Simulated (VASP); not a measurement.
Input:

```xyz
4
Lattice="3.9453 -0.0395 0.0000 -0.0395 3.9453 0.0000 0.0000 0.0000 3.9453" Properties=species:S:1:pos:R:3 pbc="T T T"
Ti     0.0000     0.0000     0.0000
Pt    -0.0197     1.9726     1.9726
Pt     1.9726    -0.0197     1.9726
Pt     1.9529     1.9529     0.0000
```

Method: PBE GGA, VASP's PBE PAW potentials (set 64) (plane waves; VASP). Run with 480 eV cut-off, 8×8×8 Γ-centred mesh, first-order Methfessel-Paxton smearing of 0.10 eV, potentials Ti_sv Pt.

Unless said otherwise, spin-orbit coupling is left out, though it shifts the bands of the heavy elements here.

Question: What does the run give for the energy per atom (σ→0), band gap (on the k-mesh) with the smallest direct gap where there is one?

Answer: 
```
Item                                                        Result
------------------------  ----------------------------------------
band gap (on the k-mesh)  none (metal, semimetal or under 0.01 eV)
energy per atom (σ→0)                               -7.385 eV/atom
```

Total energies compare only between runs with the same potentials, cut-off and functional.

The compound is Pt3Ti in the L1_2 structure. This cell was strained or had an atom moved on purpose.
